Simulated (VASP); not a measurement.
Output of a VASP run:

OSZICAR:
```
       N       E                     dE             d eps       ncg     rms          rms(c)
DAV:   1     0.167538359691E+03    0.16754E+03   -0.11683E+04 24624   0.462E+02
DAV:   2    -0.109765215889E+02   -0.17851E+03   -0.16703E+03 29982   0.128E+02
DAV:   3    -0.200147740753E+02   -0.90383E+01   -0.89335E+01 29926   0.275E+01
DAV:   4    -0.200583802302E+02   -0.43606E-01   -0.43599E-01 28576   0.194E+00
DAV:   5    -0.200585444209E+02   -0.16419E-03   -0.16419E-03 29397   0.113E-01    0.973E+00
DAV:   6    -0.169267134265E+02    0.31318E+01   -0.14684E+00 26472   0.877E+00    0.365E+00
DAV:   7    -0.167448459935E+02    0.18187E+00   -0.64071E-01 29887   0.208E+00    0.231E+00
DAV:   8    -0.166627649819E+02    0.82081E-01   -0.23665E-01 27828   0.157E+00    0.787E-01
DAV:   9    -0.166571555936E+02    0.56094E-02   -0.51327E-02 29421   0.762E-01    0.499E-01
DAV:  10    -0.166622642505E+02   -0.51087E-02   -0.31413E-02 27476   0.585E-01    0.490E-01
DAV:  11    -0.166568582222E+02    0.54060E-02   -0.54331E-03 27879   0.287E-01    0.869E-02
DAV:  12    -0.166569872786E+02   -0.12906E-03   -0.11446E-03 28695   0.996E-02    0.168E-02
DAV:  13    -0.166570497383E+02   -0.62460E-04   -0.75248E-05 27507   0.236E-02    0.200E-02
DAV:  14    -0.166570436021E+02    0.61362E-05   -0.12688E-05 29610   0.147E-02    0.379E-03
DAV:  15    -0.166570445987E+02   -0.99653E-06   -0.24697E-06 27424   0.458E-03    0.816E-04
DAV:  16    -0.166570446500E+02   -0.51364E-07   -0.55050E-08 28653   0.813E-04
   1 F= -.16657045E+02 E0= -.16657045E+02  d E =-.333960E-24
 imaginary and real dielectric function
```

**OUTCAR**
```
------------------------ aborting loop because EDIFF is reached ----------------------------------------
  FORCE on cell =-STRESS in cart. coord.  units (eV):
  Direction    XX          YY          ZZ          XY          YZ          ZX
  --------------------------------------------------------------------------------------
  Total        0.0173329     -0.0502007      0.0115819      0.0000000      0.0000000      0.0000000
  in kB        0.2731336     -0.7910672      0.1825093      0.0000000      0.0000000      0.0000000
  external PRESSURE =      -0.1118081 kB  Pullay stress =       0.0000000 kB
  volume of cell :      101.67
      direct lattice vectors                 reciprocal lattice vectors
    -2.142195879  3.187037363  3.723066995     0.000000000  0.156885516  0.134297879
     2.142195879 -3.187037363  3.723066995     0.233405360  0.000000000  0.134297879
     2.142195879  3.187037363 -3.723066995     0.233405360  0.156885516  0.000000000
 POSITION                                       TOTAL-FORCE (eV/Angst)
 -----------------------------------------------------------------------------------
      0.00000      0.00000      1.89474         0.000000     -0.000000     -0.012290
      0.00000      0.00000      5.55140         0.000000      0.000000      0.012290
      0.00000      3.93378      0.00000        -0.000000     -0.000359      0.000000
      0.00000      2.44030      0.00000        -0.000000      0.000359      0.000000
 -----------------------------------------------------------------------------------
    total drift:                                0.000000      0.000000     -0.000000
  FREE ENERGIE OF THE ION-ELECTRON SYSTEM (eV)
  ---------------------------------------------------
  free  energy   TOTEN  =       -16.6570446500 eV

  energy  without entropy=      -16.6570446500  energy(sigma->0) =      -16.65704465

 plasma frequency squared (from intraband transitions) (eV^2)
  --------------------------------------------------------------------------------------
       0.000       0.000       0.000
       0.000       0.000       0.000
       0.000       0.000       0.000

 plasma frequency squared (from interband transitions, int dw w eps(2)(w)) (eV^2)
  --------------------------------------------------------------------------------------
     320.541       0.000      -0.000       0.000       0.000       0.000
      -0.000      -0.000     333.404       0.000       0.000       0.000
       0.000       0.000       0.000       0.000     320.138       0.000
```
(Selected blocks of OUTCAR.)

### POSCAR
```
Cs2O2
1
   -2.1421958786     3.1870373626     3.7230669954
    2.1421958786    -3.1870373626     3.7230669954
    2.1421958786     3.1870373626    -3.7230669954
Cs O
2 2
Direct
  0.2544590559   0.2544590559   0.0000000000
  0.7455409441   0.7455409441   1.0000000000
  0.6171527589   0.0000000000   0.6171527589
  0.3828472411   1.0000000000   0.3828472411
```

Q: Write an INCAR and KPOINTS that could have produced this output.

A: This is not unique; one that fits is the input of the run itself, PBEsol GGA, plane waves, VASP's PBE PAW potentials (set 64).

### KPOINTS
```
K-points
0
G
  11 11 11
0 0 0
```

### INCAR
```
SYSTEM = Cs2O2
PREC = Accurate
ENCUT = 520
EDIFF = 1E-7
NELM = 100
ALGO = Normal
LREAL = .FALSE.
LASPH = .TRUE.
ISMEAR = 0
SIGMA = 0.01
GGA = PS
LMAXMIX = 4
LWAVE = .FALSE.
LCHARG = .FALSE.
LOPTICS = .TRUE.
NBANDS = 57
NEDOS = 1001
CSHIFT = 0.1
```

POTCAR, in this order: Cs_sv O (PBE.64 set). Program: vasp_std.

The dielectric response may not be converged in the k-mesh; for small gaps it tends to come out too large.

The structure comes from a computed database's Cs2O2 entry (Immm); how it stands against other phases isn't given here. It was relaxed first.
